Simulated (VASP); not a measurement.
# BaGe (P-6m2) in VASP: further runs, part 2 of 2

VASP 6.6.1. The steps go on from the part before.

### Step 3. Relaxation of cell and atoms, PBE

This run uses another cell than the first one, of 41.95 Å³/atom.

Input file INCAR:

```
PREC = Accurate ; ENCUT = 600
EDIFF = 1E-7 ; ISMEAR = 0
SIGMA = 0.1 ; LREAL = False
LASPH = True ; NELM = 100
ALGO = Normal ; ISIF = 3
LWAVE = False ; LCHARG = False
GGA = PE ; IBRION = 2
NSW = 100 ; EDIFFG = -0.01
```

Input file KPOINTS:

```
Automatic mesh
0
Gamma
  18 18 10
```

Input file POSCAR:

```
BaGe
1.0
    4.1654248600      0.0000000000      0.0000000000
   -2.0827124300      3.6073637500      0.0000000000
    0.0000000000      0.0000000000      5.5833433000
Ba Ge
1 1
Direct
    0.0000000000      0.0000000000      0.0000000000
    0.3333333300      0.6666666700      0.5000000000
```

Potentials or basis: VASP PAW PBE potentials, release 64 (Ba_sv, Ge_d).

On the command line:

```bash
cat potpaw_PBE.64/Ba_sv/POTCAR potpaw_PBE.64/Ge_d/POTCAR > POTCAR
mpirun -np 1 vasp_std > vasp.out
```

OUTCAR:

```text
PREC = Accurate
   ENCUT = 600
   EDIFF = 1E-7
   ISMEAR = 0
   LREAL = False
   LASPH = True
   NELM = 100
   ISIF = 3
   GGA = PE
   IBRION = 2
   NSW = 100
   EDIFFG = -0.01

 ion  position               nearest neighbor table
   1  0.000  0.000  0.000-   2 3.68   2 3.68   2 3.68   2 3.68   2 3.68   2 3.68
   2  0.333  0.667  0.500-   1 3.68   1 3.68   1 3.68   1 3.68   1 3.68   1 3.68

  LATTYP: Found a hexagonal cell.
 ALAT       =     4.1654248600
 C/A-ratio  =     1.3404018768

  Lattice vectors:

 A1 = (   4.1654248600,   0.0000000000,   0.0000000000)
 A2 = (  -2.0827124300,   3.6073637500,   0.0000000000)
 A3 = (   0.0000000000,   0.0000000000,   5.5833433000)

Analysis of symmetry for initial positions (statically):
=====================================================================
 Subroutine PRICEL returns:
 Original cell was already a primitive cell.

 Routine SETGRP: Setting up the symmetry group for a
 hexagonal supercell.

 Subroutine GETGRP returns: Found 12 space group operations
 (whereof 12 operations were pure point group operations)
 out of a pool of 24 trial point group operations.

The static configuration has the point symmetry D_3h.
[... 170 lines left out ...]
  -------------------------------------------------------------------------------------
  Total       -0.6838439     -0.6838439     -3.5785110      0.0000000      0.0000000      0.0000000
  in kB      -13.0594234    -13.0594235    -68.3391166      0.0000000      0.0000000      0.0000000
  external PRESSURE =     -31.4859878 kB  Pullay stress =       0.0000000 kB
[... 275 lines left out ...]
--------------------------------------- Ionic step        9  -------------------------------------------

 number of electron      23.9999999 magnetization

 Free energy of the ion-electron system (eV)
  ---------------------------------------------------
  ext. energy  EPLUGINS =         0.00000000
  ---------------------------------------------------
  free energy    TOTEN  =        -6.61179291 eV

  energy without entropy =       -6.60465123  energy(sigma->0) =       -6.60822207

 E-fermi :   2.5878     XC(G=0):  -8.7395

 val. band max:        2.5872839074   @ k =   0.3333   0.2222   0.5000
 cond. band min:       2.5917447196   @ k =   0.2778   0.2222   0.4000
 fundamental gap:      0.0044608122
 Fermi energy:         2.5878233751

 k-point     1 :       0.0000    0.0000    0.0000
  band No.  band energies     occupation
      1     -25.3380      2.00000
      2     -21.5406      2.00000
      3     -21.5406      2.00000
      4     -21.4139      2.00000
      5     -21.4139      2.00000
      6     -21.3643      2.00000
[... 433 lines left out ...]
      3     -21.5373      2.00000
      4     -21.4157      2.00000
      5     -21.4144      2.00000
      6     -21.3629      2.00000
[... 8 lines left out ...]
     15       5.6737      0.00000
     16       6.6551      0.00000

 [... further k-points ...]

------------------------ aborting loop because EDIFF is reached ----------------------------------------

  FORCE on cell =-STRESS in cart. coord.  units (eV):
  Direction    XX          YY          ZZ          XY          YZ          ZX
  --------------------------------------------------------------------------------------
  -------------------------------------------------------------------------------------
  Total       -0.0002824     -0.0002824      0.0081559      0.0000000      0.0000000     -0.0000000
  in kB       -0.0061388     -0.0061388      0.1773197      0.0000000      0.0000000     -0.0000000
  external PRESSURE =       0.0550141 kB  Pullay stress =       0.0000000 kB
[... 17 lines left out ...]
  FREE ENERGIE OF THE ION-ELECTRON SYSTEM (eV)
  ---------------------------------------------------
  free  energy   TOTEN  =        -6.6117929109 eV

  energy  without entropy=       -6.6046512250  energy(sigma->0) =       -6.60822207

 reached required accuracy - stopping structural energy minimisation
```

CONTCAR:

```text
BaGe
   1.00000000000000
     4.1251936118699613    0.0000000000000000   -0.0000000000000000
    -2.0625968059349806    3.5725224669824964   -0.0000000000000000
    -0.0000000000000000    0.0000000000000000    5.0004232221515874
  Ba              Ge
     1     1
Direct
     1.0000000000000000    0.0000000000000000    0.0000000000000000
     0.3333333300000021    0.6666666699999979    0.5000000000000000

  0.00000000E+00  0.00000000E+00  0.00000000E+00
  0.00000000E+00  0.00000000E+00  0.00000000E+00
```

It took 13 min on 1 thread of Intel Xeon 6975P-C (Granite Rapids), shared host; peak memory 0.56 GiB.

What came out:

| Property | Result |
| --- | --- |
| Free energy | -6.6118 eV |
| Relaxed volume | 36.85 Å³/atom |
| Relaxed cell | a = 4.125 Å, b = 4.125 Å, c = 5.000 Å, α = 90.00°, β = 90.00°, γ = 120.00° |
| Space group after relaxing (to 0.1 Å) | P-6m2 (No. 187) |
| Energy gained by relaxing | 106.4 meV/atom |
| Ionic steps | 9 |
| Pressure after relaxing | 0.0 GPa |
| Band gap on the k mesh | zero (bands 12 and 13 overlap by 2.39 eV) |

Step by step:
| step | energy change (eV) | largest force (eV/Å) | pressure (GPa) | volume (Å³) |
| --- | --- | --- | --- | --- |
| 1 | 0.0000 | 0.0000 | -3.15 | 83.90 |
| 2 | -0.2070 | 0.0000 | -0.43 | 74.15 |
| 3 | -0.2112 | 0.0000 | 0.11 | 72.91 |
| 4 | -0.2112 | 0.0000 | 0.20 | 72.69 |
| 5 | -0.2122 | 0.0000 | 0.11 | 73.11 |
| 6 | -0.2128 | 0.0000 | -0.01 | 73.68 |
| 7 | -0.2128 | 0.0000 | -0.02 | 73.74 |
| 8 | -0.2128 | 0.0000 | -0.03 | 73.76 |
| 9 | -0.2128 | 0.0000 | 0.01 | 73.69 |

Final structure:
```cif
data_structure
_symmetry_space_group_name_H-M 'P 1'
_symmetry_Int_Tables_number 1
_cell_length_a 4.1252
_cell_length_b 4.1252
_cell_length_c 5.0004
_cell_angle_alpha 90.000
_cell_angle_beta 90.000
_cell_angle_gamma 120.000
_cell_volume 73.69
loop_
_atom_site_label
_atom_site_type_symbol
_atom_site_fract_x
_atom_site_fract_y
_atom_site_fract_z
_atom_site_occupancy
Ba1 Ba 0.00000 0.00000 0.00000 1
Ge1 Ge 0.33333 0.66667 0.50000 1
```

Caveat: spin-orbit coupling is left out, which moves the levels of the heavy elements.
